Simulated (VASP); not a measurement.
# Cu5C2 in VASP: settings compared

Aim: see how the results for Cu5C2 move with the level of theory and the settings. Levels: optB86b-vdW, rev-vdW-DF2. Tasks: single point.

Everything below comes from runs of VASP 6.6.1. Logs are shortened: lines on timing, memory, paths and dates and some standing lists are left out, and cuts for length are marked.

## (1) The structure

The cell holds a slab with vacuum, 7 atoms: a = 2.556 Å, b = 2.556 Å, c = 23.548 Å, α = 90.00°, β = 90.00°, γ = 120.00°.

The cell was built by a generator and needn't be a form met in nature.

## (2) Single point, optB86b-vdW

INCAR reads:

```
AGGAC    = 0.0          
ALGO     = Normal         # electronic algorithm
EDIFF    = 1E-6           # SCF threshold, eV
ENCUT    = 520            # plane-wave cutoff, eV
GGA      = MK             # functional
ISIF     = 2              # what is computed and relaxed
ISMEAR   = -1             # smearing method
LASPH    = True           # aspherical terms in the spheres
LCHARG   = True           # write CHGCAR
LELF     = True           # ELF
LREAL    = False          # projectors in reciprocal space
LUSE_VDW = True         
LVACPOTAV= True         
LVHAR    = True         
LWAVE    = False          # write WAVECAR
NBANDS   = 40             # bands
NELM     = 60             # most SCF steps
PARAM1   = 0.1234       
PARAM2   = 1.0          
PREC     = Accurate       # precision mode
SIGMA    = 0.05           # smearing width, eV
```

KPOINTS reads:

```
k-points
0
Gamma
  12 12 1
```

POSCAR reads:

```
Cu5C2
1.0
    2.5560000000      0.0000000000      0.0000000000
   -1.2780000000      2.2135609321      0.0000000000
    0.0000000000      0.0000000000     23.5480000000
Cu C
5 2
Direct
    0.0000000000      0.0000000000      0.2760319348
    0.3333333333      0.6666666667      0.3646594191
    0.6666666667      0.3333333333      0.4532869033
    0.0000000000      0.0000000000      0.5419143876
    0.3333333333      0.6666666667      0.6305418719
    0.3333333333      0.6666666667      0.7239680652
    0.6666666667      0.3333333333      0.7239680652
```

Potentials or basis: VASP PAW PBE potentials, release 64 (Cu, C).

Launch:

```sh
$ cat potpaw_PBE.64/Cu/POTCAR potpaw_PBE.64/C/POTCAR > POTCAR
$ mpirun -np 1 vasp_std > vasp.out
```

OUTCAR:

```text
EDIFF = 1E-6
   ENCUT = 520
   GGA = MK
   ISIF = 2
   ISMEAR = -1
   LASPH = True
   LREAL = False
   NELM = 60
   PREC = Accurate

 ion  position               nearest neighbor table
   1  0.000  0.000  0.276-   2 2.56   2 2.56   2 2.56
   2  0.333  0.667  0.365-   3 2.56   3 2.56   3 2.56   1 2.56   1 2.56   1 2.56
   3  0.667  0.333  0.453-   2 2.56   2 2.56   2 2.56   4 2.56   4 2.56   4 2.56
   4  0.000  0.000  0.542-   5 2.56   3 2.56   5 2.56   3 2.56   5 2.56   3 2.56
   5  0.333  0.667  0.631-   6 2.20   4 2.56   4 2.56   4 2.56
   6  0.333  0.667  0.724-   7 1.48   7 1.48   7 1.48   5 2.20
   7  0.667  0.333  0.724-   6 1.48   6 1.48   6 1.48

  LATTYP: Found a hexagonal cell.
 ALAT       =     2.5560000000
 C/A-ratio  =     9.2128325509

  Lattice vectors:

 A1 = (   2.5560000000,   0.0000000000,   0.0000000000)
 A2 = (  -1.2780000000,   2.2135609321,   0.0000000000)
 A3 = (   0.0000000000,   0.0000000000,  23.5480000000)

Analysis of symmetry for initial positions (statically):
=====================================================================
 Subroutine PRICEL returns:
 Original cell was already a primitive cell.

 Routine SETGRP: Setting up the symmetry group for a
 hexagonal supercell.

 Subroutine GETGRP returns: Found  6 space group operations
 (whereof  6 operations were pure point group operations)
 out of a pool of 24 trial point group operations.

The static configuration has the point symmetry C_3v.

Analysis of symmetry for dynamics (positions and initial velocities):
=====================================================================
 Subroutine PRICEL returns:
 Original cell was already a primitive cell.

 Routine SETGRP: Setting up the symmetry group for a
 hexagonal supercell.

 Subroutine GETGRP returns: Found  6 space group operations
 (whereof  6 operations were pure point group operations)
 out of a pool of 24 trial point group operations.

The dynamic configuration has the point symmetry C_3v.

 Subroutine INISYM returns: Found  6 space group operations
 (whereof  6 operations are pure point group operations),
 and found     1 'primitive' translations

----------------------------------------------------------------------------------------

                                     Primitive cell
[... 98 lines left out ...]
   NSW    =      0    number of steps for IOM
   IBRION =     -1    ionic relax: 0-MD 1-quasi-New 2-CG
   NFREE  =      0    steps in history (QN), initial steepest desc. (CG)
   ISIF   =      2    stress and relaxation
   ISYM   =      2    0-nonsym 1-usesym 2-fastsym
   POTIM  = 0.5000    time-step for ionic-motion
   TEBEG  =    0.0;   TEEND  =   0.0 temperature during run
   PSTRESS=    0.0 pullay stress
   NELECT =      63.0000    total number of electrons
   NUPDOWN=      -1.0000    fix difference up-down
   EMIN   =  10.00;   EMAX   =-10.00  energy-range for DOS
   EFERMI =   0.00;   METHOD = LEGACY
   ISMEAR =    -1;   SIGMA  =   0.05  broadening in eV -4-tet -1-fermi 0-gaus
   EFERMI_NEDOS =   21; number of points for ismear=-14 and -15
   IALGO  =     38    algorithm
   IMIX   =      4    mixing-type and parameters
     AMIX     =   0.40;   BMIX     =  1.00
     AMIX_MAG =   1.60;   BMIX_MAG =  1.00
  volume/ion in A,a.u.               =      19.03       128.44
  Fermi-wavevector in a.u.,A,eV,Ry     =   1.275419  2.410192 22.132512  1.626694
  Thomas-Fermi vector in A             =   2.408132
   LORBIT       =      0    0 simple, 1 ext, 2 COOP (PROOUT), +10 PAW based schemes
   GGA     = MK    functional components
   LHFCALC =     F    Hartree Fock is set to
   AEXX    =    0.0000 exact exchange contribution
   IVDW_NL    =     1    kernel type
   BPARAM     = 6.3000
   IVDW    =     0    specifies the selected vdW correction
   LEPSILON=     F    determine dielectric tensor
   LRPA    =     F    only Hartree local field effects (RPA)
 non-spin polarized calculation
  energy-cutoff  :      520.00
  volume of cell :      133.23
 maximum number of plane-waves:      3615
 NGX is ok and might be reduce to    20
   NGX =  9   NGY =  9   NGZ = 87

 number of electron      63.0000006 magnetization

 Free energy of the ion-electron system (eV)
  ---------------------------------------------------
  ext. energy  EPLUGINS =         0.00000000
  ---------------------------------------------------
  free energy    TOTEN  =       -19.48383594 eV

  energy without entropy =      -19.46279881  energy(sigma->0) =      -19.47331737

 E-fermi :   2.1302     XC(G=0):  -7.9147

 val. band max:        2.1038792362   @ k =   0.4167   0.1667   0.0000
 cond. band min:       2.1887466217   @ k =   0.4167   0.0833   0.0000
 fundamental gap:      0.0848673855
 Fermi energy:         2.1301939815

 k-point     1 :       0.0000    0.0000    0.0000
  band No.  band energies     occupation
      1     -17.6983      2.00000
      2      -7.3361      2.00000
      3      -6.7149      2.00000
      4      -5.7463      2.00000
      5      -4.4366      2.00000
      6      -3.3700      2.00000
[... 806 lines left out ...]
     39       8.2196      0.00000
     40       8.9198      0.00000

------------------------ aborting loop because EDIFF is reached ----------------------------------------

  FORCE on cell =-STRESS in cart. coord.  units (eV):
  Direction    XX          YY          ZZ          XY          YZ          ZX
  --------------------------------------------------------------------------------------
  -------------------------------------------------------------------------------------
  Total       -4.0404508     -4.0404508     -0.2868015     -0.0000000     -0.0000000      0.0000000
  in kB      -48.5885625    -48.5885625     -3.4489397     -0.0000000     -0.0000000      0.0000000
  external PRESSURE =     -33.5420216 kB  Pullay stress =       0.0000000 kB

 VOLUME and BASIS-vectors are now :
 -----------------------------------------------------------------------------
  energy-cutoff  :      520.00
  volume of cell :      133.23
      direct lattice vectors                 reciprocal lattice vectors
     2.556000000  0.000000000  0.000000000     0.391236307  0.225880387  0.000000000
    -1.278000000  2.213560932  0.000000000     0.000000000  0.451760774  0.000000000
     0.000000000  0.000000000 23.548000000     0.000000000  0.000000000  0.042466452

 POSITION                                       TOTAL-FORCE (eV/Angst)
 -----------------------------------------------------------------------------------
      0.00000      0.00000      6.50000         0.000000      0.000000      0.079696
     -0.00000      1.47571      8.58700         0.000000      0.000000      0.017256
      1.27800      0.73785     10.67400        -0.000000     -0.000000     -0.005490
      0.00000      0.00000     12.76100        -0.000000      0.000000      0.164191
     -0.00000      1.47571     14.84800         0.000000     -0.000000     -0.651304
     -0.00000      1.47571     17.04800         0.000000      0.000000      0.182943
      1.27800      0.73785     17.04800         0.000000      0.000000      0.212708
 -----------------------------------------------------------------------------------
    total drift:                                0.000004      0.000001     -0.004060

  FREE ENERGIE OF THE ION-ELECTRON SYSTEM (eV)
  ---------------------------------------------------
  free  energy   TOTEN  =       -19.4838359361 eV

  energy  without entropy=      -19.4627988136  energy(sigma->0) =      -19.47331737

Total vdW correction in eV:     11.7394837
```

OSZICAR:

```text
N       E                     dE             d eps       ncg     rms          rms(c)
DAV:   1     0.606032274738E+03    0.60603E+03   -0.27838E+04  1520   0.217E+03
DAV:   2     0.615214679544E+02   -0.54451E+03   -0.51487E+03  1528   0.436E+02
DAV:   3    -0.199773927618E+02   -0.81499E+02   -0.74974E+02  2064   0.211E+02
[... 21 lines left out ...]
DAV:  25    -0.194838256414E+02   -0.10098E-04   -0.49533E-06  1360   0.321E-02    0.495E-04
DAV:  26    -0.194838299596E+02   -0.43182E-05   -0.30508E-06  1176   0.903E-03    0.562E-04
DAV:  27    -0.194838332760E+02   -0.33164E-05   -0.14830E-06  1048   0.571E-03    0.493E-04
DAV:  28    -0.194838351019E+02   -0.18260E-05   -0.11901E-06  1016   0.421E-03    0.344E-04
DAV:  29    -0.194838359361E+02   -0.83418E-06   -0.40070E-07  1000   0.386E-03
   1 F= -.19483836E+02 E0= -.19473317E+02  d E =-.210371E-01
```

Wall time 6.1 min (1 thread of Intel Xeon 6975P-C (Granite Rapids), shared host); peak memory 0.63 GiB.

Results:

```
Free energy            : -19.4838 eV
Largest force          : 0.651 eV/Å
Band gap on the k mesh : none (metal or under the smearing width)
```

Forces in eV/Å, atoms in the order of the input:
```
Cu   0.000  0.000  0.080
Cu   0.000  0.000  0.017
Cu   0.000  0.000 -0.005
Cu   0.000  0.000  0.164
Cu   0.000  0.000 -0.651
C    0.000  0.000  0.183
C    0.000  0.000  0.213
```

Caveat: the PAW data sets were made with another functional, which shifts forces and pressure a little.

## (3) Single point, rev-vdW-DF2

INCAR, as its differences from that of step 2:

```diff
@@ -18,4 +18,5 @@
 PARAM1   = 0.1234       
-PARAM2   = 1.0          
+PARAM2   = 0.711357     
 PREC     = Accurate       # precision mode
 SIGMA    = 0.05           # smearing width, eV
+ZAB_VDW  = -1.8867
```

KPOINTS is that of step 2.

POSCAR is that of step 2.

Potentials or basis: VASP PAW PBE potentials, release 64 (Cu, C).

Launch:

```sh
$ cat potpaw_PBE.64/Cu/POTCAR potpaw_PBE.64/C/POTCAR > POTCAR
$ mpirun -np 1 vasp_std > vasp.out
```

It took 5.7 min on 1 thread of Intel Xeon 6975P-C (Granite Rapids), shared host; peak memory 0.66 GiB.

Results (log left out):

* Free energy: -21.2493 eV
* Largest force: 0.647 eV/Å
* Band gap on the k mesh: none (metal or under the smearing width)

Forces in eV/Å, atoms in the order of the input:
```
Cu   0.000  0.000  0.054
Cu   0.000  0.000  0.019
Cu   0.000  0.000 -0.005
Cu   0.000  0.000  0.164
Cu   0.000  0.000 -0.647
C    0.000  0.000  0.186
C    0.000  0.000  0.230
```

Levels at points of the mesh, in eV from the Fermi level:
```csv
k point,band 30,band 31,band 32,band 33,band 34,band 35
"(0.00, 0.00, 0.00)",-1.81,-1.81,-1.64,-1.64,-0.63,1.45
"(0.50, 0.00, 0.00)",-0.74,0.07,0.76,1.23,1.56,2.25
```

Caveat: the PAW data sets were made with another functional, which shifts forces and pressure a little.
